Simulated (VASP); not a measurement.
Computed with PBE GGA, VASP's PBE PAW potentials (set 64) (plane waves; VASP).

VASP ran on this input.

### POSCAR
```
NaCl(110) slab
1
    4.0194993900     0.0000000000     0.0000000000
    0.0000000000     5.6844309018     0.0000000000
    0.0000000000     0.0000000000    27.1766664700
Na Cl
6 6
Direct
  0.0000000000   0.0000000000   0.3215702814
  0.5000000000   0.5000000000   0.3843363905
  0.0000000000   0.0000000000   0.4645453798
  0.5000000000   0.5000000000   0.5354546202
  0.0000000000   0.0000000000   0.6156636095
  0.5000000000   0.5000000000   0.6784297186
  0.5000000000   0.0000000000   0.3885920654
  0.0000000000   0.5000000000   0.3141468330
  0.5000000000   0.0000000000   0.5378085503
  0.0000000000   0.5000000000   0.4621914497
  0.5000000000   0.0000000000   0.6858531670
  0.0000000000   0.5000000000   0.6114079346
```

**INCAR**
```
SYSTEM  =  NaCl(110) slab
PREC  =  Normal; ENCUT  =  400; LREAL  =  .FALSE.
LASPH  =  .TRUE.
EDIFF  =  1E-6; NELM  =  100; NELMIN  =  4
ALGO  =  Normal
ISMEAR  =  0; SIGMA  =  0.05
GGA  =  PE
LWAVE  =  .FALSE.; LCHARG  =  .FALSE.; LORBIT  =  11
LVHAR  =  .TRUE.
DIPOL  =  0.5 0.5 0.5
LDIPOL  =  .TRUE.; IDIPOL  =  3
```

KPOINTS:
```
Automatic mesh
0
Gamma
5 4 1
0 0 0
```

POTCAR, in this order: Na_pv Cl (PBE.64 set). Program: vasp_std. Read from the step before: WAVECAR.

The resulting files:

OSZICAR:
```
       N       E                     dE             d eps       ncg     rms          rms(c)
DAV:   1    -0.397533355198E+02   -0.39753E+02   -0.12338E-05   748   0.101E-02    0.421E-03
DAV:   2    -0.397533353208E+02    0.19900E-06   -0.94791E-07   692   0.480E-03    0.151E-03
DAV:   3    -0.397533352544E+02    0.66445E-07   -0.36047E-07   654   0.260E-03    0.818E-04
DAV:   4    -0.397533352570E+02   -0.26303E-08   -0.14672E-07   656   0.206E-03
   1 F= -.39753335E+02 E0= -.39753335E+02  d E =-.569940E-19
```

File OUTCAR:
```
------------------------ aborting loop because EDIFF is reached ----------------------------------------
  FORCE on cell =-STRESS in cart. coord.  units (eV):
  Direction    XX          YY          ZZ          XY          YZ          ZX
  --------------------------------------------------------------------------------------
  Total        1.2585212     -3.0411468     -0.4047008      0.0000000      0.0000000      0.0000000
  in kB        3.2472520     -7.8468044     -1.0442139      0.0000000      0.0000000      0.0000000
  external PRESSURE =      -1.8812555 kB  Pullay stress =       0.0000000 kB
  volume of cell :      620.95
      direct lattice vectors                 reciprocal lattice vectors
     4.019499390  0.000000000  0.000000000     0.248787200  0.000000000  0.000000000
     0.000000000  5.684430902  0.000000000     0.000000000  0.175919106  0.000000000
     0.000000000  0.000000000 27.176666470     0.000000000  0.000000000  0.036796272
 POSITION                                       TOTAL-FORCE (eV/Angst)
 -----------------------------------------------------------------------------------
      0.00000      0.00000      8.73921         0.000000      0.000000     -0.003551
      2.00975      2.84222     10.44498         0.000000      0.000000      0.001683
      0.00000      0.00000     12.62479         0.000000      0.000000      0.021789
      2.00975      2.84222     14.55187         0.000000      0.000000     -0.021789
      0.00000      0.00000     16.73168         0.000000      0.000000     -0.001683
      2.00975      2.84222     18.43746         0.000000      0.000000      0.003551
      2.00975      0.00000     10.56064         0.000000      0.000000      0.017095
      0.00000      2.84222      8.53746         0.000000      0.000000     -0.007351
      2.00975      0.00000     14.61584         0.000000      0.000000     -0.001561
      0.00000      2.84222     12.56082         0.000000      0.000000      0.001561
      2.00975      0.00000     18.63920         0.000000      0.000000      0.007351
      0.00000      2.84222     16.61603         0.000000      0.000000     -0.017095
 -----------------------------------------------------------------------------------
    total drift:                               -0.000000      0.000000      0.000000
  FREE ENERGIE OF THE ION-ELECTRON SYSTEM (eV)
  ---------------------------------------------------
  free  energy   TOTEN  =       -39.7533352570 eV

  energy  without entropy=      -39.7533352570  energy(sigma->0) =      -39.75333526

 total charge

# of ion       s       p       d       tot
------------------------------------------
    1        0.040   5.973   0.000   6.013
    2        0.043   5.978   0.000   6.020
    3        0.040   5.976   0.000   6.016
    4        0.040   5.976   0.000   6.016
    5        0.043   5.978   0.000   6.020
    6        0.040   5.973   0.000   6.013
    7        1.588   3.583   0.000   5.171
    8        1.588   3.556   0.000   5.144
    9        1.588   3.574   0.000   5.162
   10        1.588   3.574   0.000   5.162
   11        1.588   3.556   0.000   5.144
   12        1.588   3.583   0.000   5.171
--------------------------------------------------
tot          9.774  57.280   0.000  67.053
```
(Selected blocks of OUTCAR.)

**OUTCAR**
```
 val. band max:       -3.6334370162   @ k =   0.0000   0.0000   0.0000

 cond. band min:       0.6559285107   @ k =   0.0000   0.0000   0.0000


 Fermi energy:        -3.3231603850

 k-point     1 :       0.0000    0.0000    0.0000
  band No.  band energies     occupation
      1     -25.6406      2.00000
      2     -25.6406      2.00000
      3     -25.6282      2.00000
      4     -25.6282      2.00000
      5     -25.5735      2.00000
      6     -25.5734      2.00000
      7     -25.0728      2.00000
      8     -25.0696      2.00000
      9     -25.0684      2.00000
     10     -25.0659      2.00000
     11     -25.0620      2.00000
     12     -25.0585      2.00000
     13     -24.8128      2.00000
     14     -24.8128      2.00000
     15     -24.7904      2.00000
     16     -24.7902      2.00000
     17     -24.7851      2.00000
     18     -24.7850      2.00000
     19     -16.7997      2.00000
     20     -16.7601      2.00000
     21     -16.4739      2.00000
     22     -16.3399      2.00000
     23     -15.8584      2.00000
     24     -15.8576      2.00000
     25      -5.6493      2.00000
     26      -5.4937      2.00000
     27      -5.4282      2.00000
     28      -5.3955      2.00000
     29      -5.0575      2.00000
     30      -4.9262      2.00000
     31      -4.7806      2.00000
     32      -4.7633      2.00000
     33      -4.7246      2.00000
     34      -4.4599      2.00000
     35      -4.3836      2.00000
     36      -4.2297      2.00000
     37      -4.1673      2.00000
     38      -4.1447      2.00000
     39      -4.1447      2.00000
     40      -4.0521      2.00000
     41      -3.6335      2.00000
     42      -3.6334      2.00000
     43       0.6559      0.00000
     44       0.8882      0.00000
     45       1.8282      0.00000
     46       2.6899      0.00000
     47       2.6906      0.00000
     48       3.2861      0.00000
     49       3.5858      0.00000
     50       3.6732      0.00000

...
```

The cell is a thin slab with vacuum, built from NaCl (rock salt): (110) face.
